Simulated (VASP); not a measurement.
All values below come from PBEsol GGA, VASP's PBE PAW potentials (set 64) (plane waves; VASP 6.6.1).

VASP ran on this input.

**INCAR**
```
# general
SYSTEM = AlB2
PREC   = Accurate
ENCUT  = 520
LREAL  = .False.   # projection in real space or not
LASPH  = .True.

# electronic loop
EDIFF  = 1E-6   # SCF stop (eV)
NELM   = 100
ALGO   = Normal

# smearing
ISMEAR = 1
SIGMA  = 0.1

# functional
GGA    = PS

# ions
IBRION = 2   # conjugate gradients
NSW    = 60   # most ionic steps
ISIF   = 3   # ions, shape and volume
EDIFFG = -0.02

# output
LWAVE  = .False.
LCHARG = .False.
```

File KPOINTS:
```
Automatic mesh
0
Gamma
11 11 8
0 0 0
```

File POSCAR:
```
AlB2
1
    1.4970540774    -2.5929732658     0.0000000000
    1.4970540774     2.5929732658    -0.0000000000
   -0.0000000000     0.0000000000     3.2763819322
Al B
1 2
Direct
  0.0000000000   0.0000000000   0.0000000000
  0.3333330000   0.6666670000   0.5000000000
  0.6666670000   0.3333330000   0.5000000000
```

POTCAR, in this order: Al B (PBE.64 set). Program: vasp_std.

Q: Predict the energy per atom (σ→0), volume per atom, band gap (on the k-mesh).

A: 
```
Quantity                                                     Value
------------------------  ----------------------------------------
energy per atom (σ→0)                               -6.129 eV/atom
band gap (on the k-mesh)  none (metal, semimetal or under 0.01 eV)
volume per atom                                      8.49 Å^3/atom
```

### OSZICAR
```
...
DAV:   5    -0.183860039581E+02    0.17129E-06   -0.30780E-07   848   0.398E-03
   2 F= -.18386004E+02 E0= -.18385865E+02  d E =-.203438E-03
       N       E                     dE             d eps       ncg     rms          rms(c)
DAV:   1    -0.183860676286E+02   -0.63499E-04   -0.82464E-04  1848   0.263E-01    0.193E-02
DAV:   2    -0.183860519847E+02    0.15644E-04   -0.37825E-05  1576   0.437E-02    0.973E-03
DAV:   3    -0.183860491133E+02    0.28714E-05   -0.14189E-05  1656   0.234E-02    0.298E-03
DAV:   4    -0.183860491377E+02   -0.24409E-07   -0.46474E-07   808   0.591E-03
   3 F= -.18386049E+02 E0= -.18385884E+02  d E =-.248617E-03
```

The compound is AlB2 in the AlB2 type structure. This run relaxes it. Symmetry was kept, so distortions that lower it aren't found. The start is the result of an earlier pass. The electron count is odd and the run is not spin-polarised, which forces a metal.
